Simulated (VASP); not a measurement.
# YHg2 in VASP: single point with r2SCAN

Aim: the single point of YHg2 with r2SCAN.

Program: VASP 6.6.1. These are calculated values, not measurements. Logs are shortened: lines on timing, memory, paths and dates and some standing lists are left out, and cuts for length are marked.

### 1 The cell of the first run

The typed cell holds 6 atoms: a = 5.628 Å, b = 4.688 Å, c = 5.628 Å, α = 65.39°, β = 112.53°, γ = 114.61°.

### 2 Single point, r2SCAN

Input file POSCAR:

```
YHg2
1.0
   -2.3440997552      3.1256997270      4.0513547203
    4.6881999892      0.0000000000     -0.0000002770
    2.3440997552      3.1256997270     -4.0513547203
Hg Y
4 2
Direct
    0.1667579321      0.1667595999      0.8332387323
    0.6667612677      0.1667595999      0.3332420679
    0.8332420679      0.8332404001      0.1667612677
    0.3332387323      0.8332404001      0.6667579321
    0.7500117866      0.5000117866      0.7499882134
    0.2499882134      0.4999882134      0.2500117866
```

Input file INCAR.step1:

```
  ALGO = Normal
  EDIFF = 1E-4
  ENCUT = 520
  GGA = PE
  ISMEAR = 1
  LASPH = True
  LCHARG = False
  LREAL = False
  LWAVE = True
  NBANDS = 44
  NELM = 100
  PREC = Accurate
  SIGMA = 0.00827
```

Input file INCAR.step2:

```
  ALGO = Normal
  EDIFF = 1E-7
  ENCUT = 520
  ISIF = 2
  ISMEAR = 1
  ISTART = 1
  LASPH = True
  LCHARG = False
  LMIXTAU = True
  LREAL = False
  LWAVE = False
  METAGGA = R2SCAN
  NBANDS = 44
  NELM = 100
  PREC = Accurate
  SIGMA = 0.00827
```

Input file KPOINTS:

```
k-points
0
Gamma
  5 5 5
```

Potentials or basis: VASP PAW PBE potentials, release 64 (Hg, Y_sv).

The run is started by

```bash
> cat potpaw_PBE.64/Hg/POTCAR potpaw_PBE.64/Y_sv/POTCAR > POTCAR
> cp INCAR.step1 INCAR
> mpirun -np 1 vasp_std > vasp.out
> cp INCAR.step2 INCAR
> mpirun -np 1 vasp_std > vasp.out
```

OUTCAR:

```text
EDIFF = 1E-7
   ENCUT = 520
   ISIF = 2
   ISMEAR = 1
   ISTART = 1
   LASPH = True
   LREAL = False
   METAGGA = R2SCAN
   NELM = 100
   PREC = Accurate

 ion  position               nearest neighbor table
   1  0.167  0.167  0.833-   3 2.70   4 2.70   4 2.70   6 3.12   5 3.12   5 3.12   5 3.12   6 3.12
                             6 3.12   2 3.13   2 3.13
   2  0.667  0.167  0.333-   4 2.70   3 2.70   3 2.70   6 3.12   5 3.12   5 3.12   5 3.12   6 3.12
                             6 3.12   1 3.13   1 3.13
   3  0.833  0.833  0.167-   1 2.70   2 2.70   2 2.70   5 3.12   6 3.12   6 3.12   6 3.12   5 3.12
                             5 3.12   4 3.13   4 3.13
   4  0.333  0.833  0.667-   2 2.70   1 2.70   1 2.70   5 3.12   6 3.12   6 3.12   6 3.12   5 3.12
                             5 3.12   3 3.13   3 3.13
   5  0.750  0.500  0.750-   4 3.12   3 3.12   2 3.12   1 3.12   2 3.12   1 3.12   2 3.12   1 3.12
                             3 3.12   4 3.12   4 3.12   3 3.12   6 3.13   6 3.13
   6  0.250  0.500  0.250-   1 3.12   2 3.12   4 3.12   3 3.12   4 3.12   3 3.12   4 3.12   3 3.12
                             1 3.12   2 3.12   2 3.12   1 3.12   5 3.13   5 3.13

  LATTYP: Found a body centered orthorhombic cell.
 ALAT       =     4.6881999892
 B/A-ratio  =     1.3334327606
 C/A-ratio  =     1.7283198631

  Lattice vectors:

 A1 = (  -2.3440997552,   3.1256997270,   4.0513547203)
 A2 = (   2.3441002340,  -3.1256997270,   4.0513544433)
 A3 = (   2.3440997552,   3.1256997270,  -4.0513547203)

Analysis of symmetry for initial positions (statically):
=====================================================================
 Subroutine PRICEL returns:
 Original cell was already a primitive cell.

 Routine SETGRP: Setting up the symmetry group for a
 body centered orthorhombic supercell.

 Subroutine GETGRP returns: Found  8 space group operations
 (whereof  4 operations were pure point group operations)
 out of a pool of  8 trial point group operations.

The static configuration has the point symmetry C_2h.
 The point group associated with its full space group is D_2h.

Analysis of symmetry for dynamics (positions and initial velocities):
=====================================================================
 Subroutine PRICEL returns:
 Original cell was already a primitive cell.

 Routine SETGRP: Setting up the symmetry group for a
 body centered orthorhombic supercell.

 Subroutine GETGRP returns: Found  8 space group operations
 (whereof  4 operations were pure point group operations)
 out of a pool of  8 trial point group operations.

The dynamic configuration has the point symmetry C_2h.
 The point group associated with its full space group is D_2h.

 Subroutine INISYM returns: Found  8 space group operations
 (whereof  4 operations are pure point group operations),
 and found     1 'primitive' translations

----------------------------------------------------------------------------------------

                                     Primitive cell

  volume of cell :     118.7363

  direct lattice vectors                    reciprocal lattice vectors
    -2.344099755  3.125699727  4.051354720     0.000000007  0.159964182  0.123415512
     4.688199989  0.000000000 -0.000000277     0.213301488  0.000000000  0.123415499
     2.344099755  3.125699727 -4.051354720    -0.000000007  0.159964182 -0.123415512

  length of vectors
     5.628345895  4.688199989  5.628345895     0.202039422  0.246432365  0.202039422

  position of ions in fractional coordinates (direct lattice)
     0.166757932  0.166759600  0.833238732
     0.666761268  0.166759600  0.333242068
     0.833242068  0.833240400  0.166761268
     0.333238732  0.833240400  0.666757932
     0.750011787  0.500011787  0.749988213
     0.249988213  0.499988213  0.250011787

  ion indices of the primitive-cell ions
   primitive index   ion index
                 1           1
                 2           2
                 3           3
                 4           4
                 5           5
                 6           6

----------------------------------------------------------------------------------------

 KPOINTS: k-points

Automatic generation of k-mesh.
 Grid dimensions read from file:
 generate k-points for:    5    5    5

 Generating k-lattice:

  Cartesian coordinates                     Fractional coordinates (reciprocal lattice)
     0.000000001  0.031992836  0.024683102     0.200000000  0.000000000  0.000000000
     0.042660298  0.000000000  0.024683100     0.000000000  0.200000000  0.000000000
    -0.000000001  0.031992836 -0.024683102     0.000000000  0.000000000  0.200000000

  Length of vectors
     0.040407884  0.049286473  0.040407884

  Shift w.r.t. Gamma in fractional coordinates (k-lattice)
     0.000000000  0.000000000  0.000000000

 Subroutine IBZKPT returns following result:
 ===========================================

 Found     27 irreducible k-points:

 Following reciprocal coordinates:
            Coordinates               Weight
  0.000000  0.000000  0.000000      1.000000
  0.200000 -0.000000  0.000000      4.000000
  0.400000 -0.000000  0.000000      4.000000
  0.000000  0.200000  0.000000      4.000000
  0.200000  0.200000  0.000000      8.000000
  0.400000  0.200000  0.000000      8.000000
[... 16 lines left out ...]
 -0.400000 -0.200000  0.200000      8.000000
 -0.200000 -0.200000  0.200000      4.000000
 [... further k-points ...]
   k-points           NKPTS =     27   k-points in BZ     NKDIM =     27   number of bands    NBANDS=     44
   number of dos      NEDOS =    301   number of ions     NIONS =      6
   total plane-waves  NPLWV =  63504
   dimension x,y,z NGX =    42 NGY =   36 NGZ =   42
   dimension x,y,z NGXF=    84 NGYF=   72 NGZF=   84
   ions per type =               4   2
   NGX,Y,Z   is equivalent  to a cutoff of  12.41, 12.77, 12.41 a.u.
   NGXF,Y,Z  is equivalent  to a cutoff of  24.81, 25.53, 24.81 a.u.
 SYSTEM =  unknown system
   PREC   = accura    normal or accurate (medium, high low for compatibility)
   ISTART =      1    job   : 0-new  1-cont  2-samecut
   ICHARG =      0    charge: 1-file 2-atom 10-const
   ISPIN  =      1    spin polarized calculation?
   LNONCOLLINEAR =      F non collinear calculations
   LSORBIT =      F    spin-orbit coupling
   LASPH  =      T    aspherical Exc in radial PAW
   ENCUT  =  520.0 eV  38.22 Ry    6.18 a.u.  10.46  8.72 10.46*2*pi/ulx,y,z
   NELM   =    100;   NELMIN=  2; NELMDL=  0     # of ELM steps
   EDIFF  = 0.1E-06   stopping-criterion for ELM
   LREAL  =      F    real-space projection
   EDIFFG = 0.1E-05   stopping-criterion for IOM
   NSW    =      0    number of steps for IOM
   IBRION =     -1    ionic relax: 0-MD 1-quasi-New 2-CG
   NFREE  =      0    steps in history (QN), initial steepest desc. (CG)
   ISIF   =      2    stress and relaxation
   ISYM   =      2    0-nonsym 1-usesym 2-fastsym
   POTIM  = 0.5000    time-step for ionic-motion
   TEBEG  =    0.0;   TEEND  =   0.0 temperature during run
   PSTRESS=    0.0 pullay stress
   NELECT =      70.0000    total number of electrons
   NUPDOWN=      -1.0000    fix difference up-down
   EMIN   =  10.00;   EMAX   =-10.00  energy-range for DOS
   EFERMI =   0.00;   METHOD = LEGACY
   ISMEAR =     1;   SIGMA  =   0.01  broadening in eV -4-tet -1-fermi 0-gaus
   EFERMI_NEDOS =   21; number of points for ismear=-14 and -15
   IALGO  =     38    algorithm
   IMIX   =      4    mixing-type and parameters
     AMIX     =   0.40;   BMIX     =  1.00
     AMIX_MAG =   1.60;   BMIX_MAG =  1.00
  volume/ion in A,a.u.               =      19.79       133.55
  Fermi-wavevector in a.u.,A,eV,Ry     =   1.372713  2.594051 25.638002  1.884340
  Thomas-Fermi vector in A             =   2.498295
   LORBIT       =      0    0 simple, 1 ext, 2 COOP (PROOUT), +10 PAW based schemes
   METAGGA = R2SCAN    functional components
   LHFCALC =     F    Hartree Fock is set to
   AEXX    =    0.0000 exact exchange contribution
   IVDW    =     0    specifies the selected vdW correction
   LEPSILON=     F    determine dielectric tensor
   LRPA    =     F    only Hartree local field effects (RPA)
 non-spin polarized calculation
 Methfessel and Paxton  Order N= 1 SIGMA  =   0.01
  energy-cutoff  :      520.00
  volume of cell :      118.74
 maximum number of plane-waves:      3225
 NGX is ok and might be reduce to    42
   NGX = 21   NGY = 17   NGZ = 21

 number of electron      69.9999990 magnetization

 Free energy of the ion-electron system (eV)
  ---------------------------------------------------
  ext. energy  EPLUGINS =         0.00000000
  ---------------------------------------------------
  free energy    TOTEN  =      -239.58827553 eV

  energy without entropy =     -239.58829676  energy(sigma->0) =     -239.58828261

 E-fermi :   5.4650     XC(G=0): -12.6708

 val. band max:        5.4583292976   @ k =  -0.2000   0.2000  -0.0000
 cond. band min:       5.5173107153   @ k =  -0.4000  -0.2000   0.4000
 fundamental gap:      0.0589814177
 Fermi energy:         5.4649975291

 k-point     1 :       0.0000    0.0000    0.0000
  band No.  band energies     occupation
      1     -38.9219      2.00000
      2     -38.8037      2.00000
      3     -18.8741      2.00000
      4     -18.3684      2.00000
      5     -18.3657      2.00000
      6     -18.2454      2.00000
[... 36 lines left out ...]
     43      10.2532      0.00000
     44      10.6212      0.00000

 k-point     2 :       0.2000   -0.0000    0.0000
  band No.  band energies     occupation
      1     -38.9107      2.00000
      2     -38.8151      2.00000
      3     -18.7830      2.00000
      4     -18.3572      2.00000
      5     -18.3549      2.00000
      6     -18.2597      2.00000
[... 36 lines left out ...]
     43       9.7037      0.00000
     44      11.0304      0.00000

 k-point     3 :       0.4000   -0.0000    0.0000
  band No.  band energies     occupation
      1     -38.8812      2.00000
      2     -38.8446      2.00000
      3     -18.5366      2.00000
      4     -18.3323      2.00000
      5     -18.3205      2.00000
      6     -18.2944      2.00000
[... 976 lines left out ...]
     43      10.0290      0.00000
     44      10.8304      0.00000

 k-point    24 :      -0.2000   -0.2000    0.2000
  band No.  band energies     occupation
      1     -38.9201      2.00000
      2     -38.8040      2.00000
      3     -18.8836      2.00000
      4     -18.4052      2.00000
      5     -18.3753      2.00000
      6     -18.2346      2.00000
[... 36 lines left out ...]
     43      10.0803      0.00000
     44      10.7778      0.00000

 [... further k-points ...]
[... 5 lines left out ...]
  --------------------------------------------------------------------------------------
  -------------------------------------------------------------------------------------
  Total       15.7260177     15.2423451     15.7230462      0.0000000      0.0000000     -0.0000000
  in kB      212.2001608    205.6736891    212.1600641      0.0000000      0.0000000     -0.0000000
  external PRESSURE =     210.0113047 kB  Pullay stress =       0.0000000 kB

 VOLUME and BASIS-vectors are now :
 -----------------------------------------------------------------------------
  energy-cutoff  :      520.00
  volume of cell :      118.74
      direct lattice vectors                 reciprocal lattice vectors
    -2.344099755  3.125699727  4.051354720     0.000000007  0.159964182  0.123415512
     4.688199989  0.000000000 -0.000000277     0.213301488  0.000000000  0.123415499
     2.344099755  3.125699727 -4.051354720    -0.000000007  0.159964182 -0.123415512

 POSITION                                       TOTAL-FORCE (eV/Angst)
 -----------------------------------------------------------------------------------
      2.34410      3.12569     -2.70015         0.000000      0.000396      0.001890
      0.00000      3.12571      1.35120         0.000000     -0.000396      0.001890
      2.34410      3.12571      2.70015        -0.000000     -0.000396     -0.001890
      4.68820      3.12569     -1.35120        -0.000000      0.000396     -0.001890
      2.34410      4.68855      0.00010        -0.000000      0.000000     -0.000773
      2.34410      1.56285     -0.00010         0.000000      0.000000      0.000773
 -----------------------------------------------------------------------------------
    total drift:                               -0.000000     -0.000000      0.000000

  FREE ENERGIE OF THE ION-ELECTRON SYSTEM (eV)
  ---------------------------------------------------
  free  energy   TOTEN  =      -239.5882755338 eV

  energy  without entropy=     -239.5882967635  energy(sigma->0) =     -239.58828261
```

It took 4.5 min on 1 thread of Intel Xeon 6975P-C (Granite Rapids), shared host; peak memory 0.34 GiB.

Results:

| Item | Value |
| --- | --- |
| Free energy | -239.5883 eV |
| Pressure | 21.0 GPa |
| Band gap on the k mesh | zero (bands 35 and 36 overlap by 2.17 eV) |

Levels at points of the mesh, in eV from the Fermi level:
```csv
k point,band 32,band 33,band 34,band 35,band 36,band 37,band 38,band 39
"(0.00, 0.00, 0.00)",-2.01,-1.61,-1.60,-1.08,-1.03,-0.36,0.36,3.44
```

Caveat: the cell stands under pressure; the PAW data sets were made with another functional, which shifts forces and pressure a little; spin-orbit coupling is left out, which moves the levels of the heavy elements.

The gap in the log of VASP goes by the Fermi energy; the results here count the filled bands.